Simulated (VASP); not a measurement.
A convergence study with VASP on AuAl2 (fluorite): a few settings are varied, all else stays as given below, so the limit is that of these other settings. The cell's lengths are 1 % over those of the tabulated start and one atom is moved, so it is off equilibrium.

```xyz
3
Lattice="0.0000 3.0300 3.0300 3.0300 0.0000 3.0300 3.0300 3.0300 0.0000" Properties=species:S:1:pos:R:3 pbc="T T T"
Al     1.5150     1.5150     1.5150
Al     4.5450     4.5450     4.5450
Au     0.0606     0.0000     0.0000
```

Computed with PBE GGA, VASP's PBE PAW potentials (set 64) (plane waves; VASP). The last row used: 550 eV cut-off, 8×8×8 Γ-centred mesh, first-order Methfessel-Paxton smearing of 0.10 eV, potentials Al Au.

```json
[
 {"setting": "ALGO = Normal, EDIFF = 1E-2", "E (eV/atom)": "-4.0042", "pressure (GPa)": "-0.16", "largest force (eV/Å)": "0.444", "electronic steps": "9"},
 {"setting": "ALGO = Normal, EDIFF = 1E-3", "E (eV/atom)": "-4.0042", "pressure (GPa)": "-0.22", "largest force (eV/Å)": "0.445", "electronic steps": "10"},
 {"setting": "ALGO = Normal, EDIFF = 1E-4", "E (eV/atom)": "-4.0042", "pressure (GPa)": "-0.12", "largest force (eV/Å)": "0.444", "electronic steps": "11"},
 {"setting": "ALGO = Normal, EDIFF = 1E-5", "E (eV/atom)": "-4.0042", "pressure (GPa)": "-0.12", "largest force (eV/Å)": "0.444", "electronic steps": "11"},
 {"setting": "ALGO = Normal, EDIFF = 1E-6", "E (eV/atom)": "-4.0042", "pressure (GPa)": "-0.15", "largest force (eV/Å)": "0.444", "electronic steps": "13"},
 {"setting": "ALGO = Normal, EDIFF = 1E-7", "E (eV/atom)": "-4.0042", "pressure (GPa)": "-0.14", "largest force (eV/Å)": "0.443", "electronic steps": "14"},
 {"setting": "ALGO = Normal, EDIFF = 1E-8", "E (eV/atom)": "-4.0042", "pressure (GPa)": "-0.14", "largest force (eV/Å)": "0.443", "electronic steps": "16"},
 {"setting": "ALGO = Normal, EDIFF = 1E-9", "E (eV/atom)": "-4.0042", "pressure (GPa)": "-0.14", "largest force (eV/Å)": "0.443", "electronic steps": "18"},
 {"setting": "ALGO = Fast, EDIFF = 1E-2", "E (eV/atom)": "-4.0041", "pressure (GPa)": "-0.09", "largest force (eV/Å)": "0.444", "electronic steps": "9"},
 {"setting": "ALGO = Fast, EDIFF = 1E-3", "E (eV/atom)": "-4.0042", "pressure (GPa)": "-0.88", "largest force (eV/Å)": "0.446", "electronic steps": "10"},
 {"setting": "ALGO = Fast, EDIFF = 1E-4", "E (eV/atom)": "-4.0042", "pressure (GPa)": "-0.15", "largest force (eV/Å)": "0.443", "electronic steps": "12"},
 {"setting": "ALGO = Fast, EDIFF = 1E-5", "E (eV/atom)": "-4.0042", "pressure (GPa)": "-0.15", "largest force (eV/Å)": "0.444", "electronic steps": "13"},
 {"setting": "ALGO = Fast, EDIFF = 1E-6", "E (eV/atom)": "-4.0042", "pressure (GPa)": "-0.11", "largest force (eV/Å)": "0.444", "electronic steps": "14"},
 {"setting": "ALGO = Fast, EDIFF = 1E-7", "E (eV/atom)": "-4.0042", "pressure (GPa)": "-0.14", "largest force (eV/Å)": "0.444", "electronic steps": "18"},
 {"setting": "ALGO = Fast, EDIFF = 1E-8", "E (eV/atom)": "-4.0042", "pressure (GPa)": "-0.14", "largest force (eV/Å)": "0.443", "electronic steps": "20"},
 {"setting": "ALGO = Fast, EDIFF = 1E-9", "E (eV/atom)": "-4.0042", "pressure (GPa)": "-0.14", "largest force (eV/Å)": "0.443", "electronic steps": "25"},
 {"setting": "ALGO = All, EDIFF = 1E-2", "E (eV/atom)": "-4.0041", "pressure (GPa)": "-0.08", "largest force (eV/Å)": "0.488", "electronic steps": "10"},
 {"setting": "ALGO = All, EDIFF = 1E-3", "E (eV/atom)": "-4.0042", "pressure (GPa)": "-0.28", "largest force (eV/Å)": "0.443", "electronic steps": "11"},
 {"setting": "ALGO = All, EDIFF = 1E-4", "E (eV/atom)": "-4.0042", "pressure (GPa)": "-0.09", "largest force (eV/Å)": "0.439", "electronic steps": "12"},
 {"setting": "ALGO = All, EDIFF = 1E-5", "E (eV/atom)": "-4.0042", "pressure (GPa)": "-0.15", "largest force (eV/Å)": "0.444", "electronic steps": "14"},
 {"setting": "ALGO = All, EDIFF = 1E-6", "E (eV/atom)": "-4.0042", "pressure (GPa)": "-0.13", "largest force (eV/Å)": "0.443", "electronic steps": "15"},
 {"setting": "ALGO = All, EDIFF = 1E-7", "E (eV/atom)": "-4.0042", "pressure (GPa)": "-0.14", "largest force (eV/Å)": "0.443", "electronic steps": "17"},
 {"setting": "ALGO = All, EDIFF = 1E-8", "E (eV/atom)": "-4.0042", "pressure (GPa)": "-0.14", "largest force (eV/Å)": "0.443", "electronic steps": "18"},
 {"setting": "ALGO = All, EDIFF = 1E-9", "E (eV/atom)": "-4.0042", "pressure (GPa)": "-0.14", "largest force (eV/Å)": "0.444", "electronic steps": "23"}
]
```

Left out are rungs that failed or repeat a setting and relaxations that didn't move; long series are thinned to 24 rows.

The compound is AuAl2 in the fluorite structure. The cell was not relaxed at this level, it is distorted from the ideal structure. The electron count is odd and the run is not spin-polarised, which forces a metal.
